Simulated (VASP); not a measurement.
# Be2Sn: band edges, masses and strain, part 3 of 3

Wanted: where the band edges of Be2Sn lie, how heavy the carriers are and how strain moves the gap. The cell is generated by rule, not measured, and may not be a known phase.

VASP 6.6.1, plane waves and PAW; the level of theory is named at each step.

Still holding for the runs below: The k-mesh is coarse for a metal.

So far. Step 3 (Bands on a dense mesh): At 4.5 GPa the cell is away from the equilibrium volume of this level: left free, it would expand. Step 5 (Orbitals for bands with HSE06): The run ends at a pressure of 6.39 GPa.

The structure was built from a prototype and need not be the compound's stable phase.

## (6) Bands with HSE06

This step: HSE06; plane waves and PAW (Sn_d, Be); invented cell (VASP 6.6.1).

A quarter of screened exact exchange corrects much of the semilocal gap error; its cost forces a coarser mesh.

File INCAR:

```
SYSTEM = Be2Sn
PREC = Accurate
ENCUT = 400
EDIFF = 1E-06
NELM = 100
ISMEAR = 0
SIGMA = 0.02
LREAL = .FALSE.
ALGO = Normal
LHFCALC = .TRUE.
AEXX = 0.25
GGA = PE
HFSCREEN = 0.2
LASPH = .TRUE.
NBANDS = 15
PRECFOCK = Fast
LORBIT = 11
LWAVE = .FALSE.
LCHARG = .FALSE.
KPAR = 4
ISIF = 2
```

File POSCAR:

```
Be2Sn
1.0
    0.0000000000      2.8306300000      2.8306300000
    2.8306300000      0.0000000000      2.8306300000
    2.8306300000      2.8306300000      0.0000000000
Sn Be
1 2
Direct
    0.0000000000      0.0000000000      0.0000000000
    0.2500000000      0.2500000000      0.2500000000
    0.7500000000      0.7500000000      0.7500000000
```

File KPOINTS:

```
Automatic mesh
0
Gamma
4 4 4
0 0 0
```

File KPOINTS_OPT:

```
Line mode
8
Line-mode
Reciprocal
  0.00000000   0.00000000   0.00000000 GAMMA
  0.50000000   0.00000000   0.50000000 X

  0.50000000   0.00000000   0.50000000 X
  0.50000000   0.25000000   0.75000000 W

  0.50000000   0.25000000   0.75000000 W
  0.37500000   0.37500000   0.75000000 K

  0.37500000   0.37500000   0.75000000 K
  0.00000000   0.00000000   0.00000000 GAMMA

  0.00000000   0.00000000   0.00000000 GAMMA
  0.50000000   0.50000000   0.50000000 L

  0.50000000   0.50000000   0.50000000 L
  0.62500000   0.25000000   0.62500000 U

  0.62500000   0.25000000   0.62500000 U
  0.50000000   0.25000000   0.75000000 W

  0.50000000   0.25000000   0.75000000 W
  0.50000000   0.50000000   0.50000000 L

  0.50000000   0.50000000   0.50000000 L
  0.37500000   0.37500000   0.75000000 K

  0.62500000   0.25000000   0.62500000 U
  0.50000000   0.00000000   0.50000000 X
```

Potentials, in the order of the species: Sn_d and Be (PBE family, release 64).

The run starts from files that an earlier step left in the folder.

On the command line:

```bash
$ mpirun -np 4 vasp_std
```

Log:

```text
[banner, memory and clock lines left out]
running    4 mpi-ranks, on    1 nodes
 distrk:  each k-point on    1 cores,    4 groups
 distr:  one band on    1 cores,    1 groups

 POSCAR found type information on POSCAR SnBe
 POSCAR found :  2 types and       3 ions
 LDA part: xc-table for (Slater+PW92), standard interpolation
 found WAVECAR, reading the header
 POSCAR, INCAR and KPOINTS ok, starting setup
 FFT: planning ... GRIDC
 FFT: planning ... GRID_SOFT
 FFT: planning ... GRID
 reading WAVECAR
 the WAVECAR file was read successfully
 initial charge from wavefunction
 entering main loop
       N       E                     dE             d eps       ncg     rms          rms(c)
DAV:   1    -0.103503090700E+02   -0.10350E+02   -0.33178E-01   289   0.594E+00    0.866E-01
DAV:   2    -0.103508395430E+02   -0.53047E-03   -0.11230E-02   381   0.118E+00    0.646E-01
DAV:   3    -0.103502398608E+02    0.59968E-03   -0.12404E-03   331   0.399E-01    0.413E-01
DAV:   4    -0.103501811038E+02    0.58757E-04   -0.26689E-04   324   0.122E-01    0.262E-01
DAV:   5    -0.103501750841E+02    0.60197E-05   -0.41538E-05   310   0.339E-02    0.163E-01
DAV:   6    -0.103501740742E+02    0.10099E-05   -0.84543E-06   303   0.226E-02    0.100E-01
DAV:   7    -0.103501752503E+02   -0.11761E-05   -0.22639E-06   317   0.124E-02    0.617E-02
DAV:   8    -0.103501760035E+02   -0.75318E-06   -0.61572E-07   218   0.672E-03
   1 F= -.10350176E+02 E0= -.10350176E+02  d E =-.284225E-36
 Start KPOINTS_OPT (optional k-point list driver)
k-point batch [1-8\80]
       N       E                     dE             ncg
DAV:   1    -0.126391169017E+03   -0.24923E+04      247
DAV:   2    -0.105205158198E+04   -0.92566E+03      247
DAV:   3    -0.112618009812E+04   -0.74129E+02      324
DAV:   4    -0.112860831025E+04   -0.24282E+01      310
DAV:   5    -0.112867955484E+04   -0.71245E-01      377
DAV:   6    -0.112868184270E+04   -0.22879E-02      348
DAV:   7    -0.112868188217E+04   -0.39467E-04      357
DAV:   8    -0.112868188258E+04   -0.40612E-06      260
[...]
k-point batch [73-80\80]
       N       E                     dE             ncg
DAV:   1    -0.303157998937E+03   -0.49909E+04      255
DAV:   2    -0.116903354138E+04   -0.86588E+03      247
DAV:   3    -0.122939127428E+04   -0.60358E+02      324
DAV:   4    -0.123089877903E+04   -0.15075E+01      296
DAV:   5    -0.123094355986E+04   -0.44781E-01      360
DAV:   6    -0.123094582188E+04   -0.22620E-02      372
DAV:   7    -0.123094585771E+04   -0.35835E-04      347
DAV:   8    -0.123094585801E+04   -0.29400E-06      260
```

It took 2.6 min on 4 MPI ranks of AMD EPYC 9R45, shared host; peak memory 0.91 GiB.

OUTCAR, selected parts (step 6):

```text
   k-points           NKPTS =      8   k-points in BZ     NKDIM =     64   number of bands    NBANDS=     15

   NELECT =      18.0000    total number of electrons

  exchange ACFDT corr.  =         0.00000000  see jH, gK, PRB 81, 115126

 E-fermi :   7.5502

 k-point     1 :       0.0000    0.0000    0.0000
  band No.  band energies     occupation
    ...
      2     -16.3640      2.00000
      3     -16.3640      2.00000
      4     -16.2608      2.00000
      5     -16.2608      2.00000
      6      -5.6130      2.00000
      7       8.5871      0.00000
      8       8.5871      0.00000
      9       8.5871      0.00000
     10       8.8147      0.00000
     11       8.8147      0.00000
    ...

  Total        1.5424017      1.5424017      1.5424017     -0.0000000     -0.0000000     -0.0000000
  in kB       54.4789532     54.4789532     54.4789532     -0.0000000     -0.0000000     -0.0000000
  external PRESSURE =      54.4789532 kB  Pullay stress =       0.0000000 kB

 POSITION                                       TOTAL-FORCE (eV/Angst)
 -----------------------------------------------------------------------------------
      0.00000      0.00000      0.00000        -0.000000      0.000000     -0.000000
      1.41532      1.41532      1.41532        -0.000000     -0.000000     -0.000000
      4.24595      4.24595      4.24595         0.000000      0.000000      0.000000
 -----------------------------------------------------------------------------------
    total drift:                                0.000010      0.000022      0.000008

  FREE ENERGIE OF THE ION-ELECTRON SYSTEM (eV)
  ---------------------------------------------------
  free  energy   TOTEN  =       -10.3501760035 eV

  energy  without entropy=      -10.3501760035  energy(sigma->0) =      -10.35017600

[... 7 parts as in an earlier step ...]

[... 9 further parts left out ...]
```

The k-mesh is coarse for exact exchange; levels may shift by about 0.1 eV on a finer one.

This step gave:

* SCF cycles: 8
* free energy (TOTEN): -10.35 eV
* Fermi energy: 7.550 eV
* pressure: 5.448 GPa

The electronic bands at the labelled points (eV, zero at the Fermi level; # counts the bands kept):

| point | #1 | #2 | #3 | #4 | #5 | #6 | #7 |
| --- | --- | --- | --- | --- | --- | --- | --- |
| Γ | 1.04 | 1.04 | 1.04 | 1.26 | 1.26 | 1.26 | 4.97 |
| 0.57 of the way | -3.69 | -3.18 | -3.18 | 0.20 | 2.09 | 6.08 | 6.08 |
| X | -7.28 | -4.23 | -4.23 | -0.18 | 1.00 | 8.07 | 8.07 |
| 0.43 of the way | -7.07 | -4.83 | -4.64 | 0.75 | 2.00 | 6.62 | 8.17 |
| W | -6.17 | -6.17 | -5.17 | 3.47 | 3.47 | 5.17 | 5.37 |
| 0.43 of the way | -6.53 | -6.04 | -4.56 | 2.01 | 4.35 | 4.65 | 6.86 |
| K | -6.70 | -6.15 | -3.59 | 0.68 | 4.07 | 5.83 | 7.18 |
| 0.57 of the way | -3.69 | -3.15 | -0.16 | 1.95 | 2.70 | 4.32 | 5.30 |
| Γ | 1.04 | 1.04 | 1.04 | 1.26 | 1.26 | 1.26 | 4.97 |
| 0.57 of the way | -5.16 | -1.01 | -1.01 | 2.37 | 2.37 | 2.84 | 5.24 |
| L | -8.00 | -1.51 | -1.51 | 1.88 | 1.88 | 2.78 | 4.95 |
| 0.43 of the way | -7.68 | -3.44 | -2.34 | 1.49 | 3.19 | 4.42 | 6.24 |
| U | -6.70 | -6.15 | -3.59 | 0.68 | 4.07 | 5.83 | 7.18 |
| 0.57 of the way | -6.53 | -6.04 | -4.56 | 2.01 | 4.35 | 4.65 | 6.86 |
| W | -6.17 | -6.17 | -5.17 | 3.47 | 3.47 | 5.17 | 5.37 |
| 0.43 of the way | -7.26 | -4.63 | -3.51 | 2.51 | 2.77 | 6.05 | 6.95 |
| L | -8.00 | -1.51 | -1.51 | 1.88 | 1.88 | 2.78 | 4.95 |
| 0.57 of the way | -7.44 | -4.36 | -2.73 | 1.24 | 3.92 | 5.22 | 6.47 |
| K | -6.70 | -6.15 | -3.59 | 0.68 | 4.07 | 5.83 | 7.18 |
| jump to U | -6.70 | -6.15 | -3.59 | 0.68 | 4.07 | 5.83 | 7.18 |
| 0.43 of the way | -7.09 | -5.20 | -4.02 | 0.30 | 2.11 | 7.07 | 7.74 |
| X | -7.28 | -4.23 | -4.23 | -0.18 | 1.00 | 8.07 | 8.07 |

Of the projections kept (Sn, Be), the largest for each band there; the rest of the weight can lie on other orbitals:

| point | #1 | #2 | #3 | #4 | #5 | #6 | #7 |
| --- | --- | --- | --- | --- | --- | --- | --- |
| Γ | Be 0.76 | Be 0.76 | Be 0.76 | Sn 0.85 | Sn 0.85 | Sn 0.85 | Be 1.00 |
| X | Be 0.52 | Sn 0.55 | Sn 0.55 | Be 0.77 | Sn 0.77 | Be 0.85 | Be 0.85 |
| W | Be 0.51 | Be 0.51 | Sn 0.53 | Be 0.76 | Be 0.76 | Sn 0.53 | Sn 0.99 |
| K | Be 0.52 | Sn 0.51 | Sn 0.56 | Be 0.68 | Sn 0.53 | Be 0.82 | Be 0.80 |
| Γ | Be 0.76 | Be 0.76 | Be 0.76 | Sn 0.85 | Sn 0.85 | Sn 0.85 | Be 1.00 |
| L | Be 0.51 | Sn 0.63 | Sn 0.63 | Be 0.74 | Be 0.74 | Be 0.54 | Be 0.99 |

The electronic bands as a text plot (rows in eV, shown from -8.0 to 4.1 only):

```
    3.9 |  *          *  *                     *      *    *
    3.4 |                  *   *           **     **      *   *
    2.9 |   *       ***     ****    *******         *  ***
    2.4 | *                 **  ** *****   *     *   **
    1.9 |    **    *   *   *  *    *    ****          ****     *
    1.3 |*     ** * *     *    ****         *   *         **
    0.8 |***     * *    **     *  *          ***            **  *
    0.3 |   ***                    *                          **
   -0.2 | *    ****           * ** **                           *
   -0.7 |  *                    **   *
   -1.2 |  *                **        **
   -1.7 |                      *        ***            ***
   -2.2 |   *              *   *    *      **         *   *
   -2.7 |                 *                *         **    *
   -3.2 |    **               *             ***           * **
   -3.7 |    ***        **    *      *         *     *        *
   -4.2 |       ***         **                  *   *      *   **
   -4.7 |          **  *                         * *           *
   -5.2 |      *    ***    ***        *      *    * *       *
   -5.7 |            *     *                  *    *         **
   -6.2 |            ******                    *****
   -6.7 |       *   *  ***             *      ***   *        **
   -7.2 |        ***                         *             **  **
   -7.7 |                               *****        ******
         Γ       X    W  K        Γ      L     U  W     L   K|U X
```

## (7) Results

```
gap, PBEsol                            : none
gap with spin-orbit coupling           : none
gap, HSE06 without spin-orbit coupling : none
```

At this level the bands overlap or touch. Masses were not obtained, since there is no gap at this level. The strain response was not obtained, since there is no gap at this level.

[Lines on the potential files, build, host, timing and source positions are cut from VASP's logs without a mark.]

[Logs are printed without paths, hosts, clocks, repeated set-up lines and the standing remarks that a program may print on its own settings, such as how far it seeks lower states.]

[Hosts, paths, dates, database ids (printed as entryN), source tags and the programs' standing remarks are cut or masked in the printed files.]

[In band tables of VASP the shares of atoms and orbitals are scaled to a sum of 1 inside the atoms' spheres.]
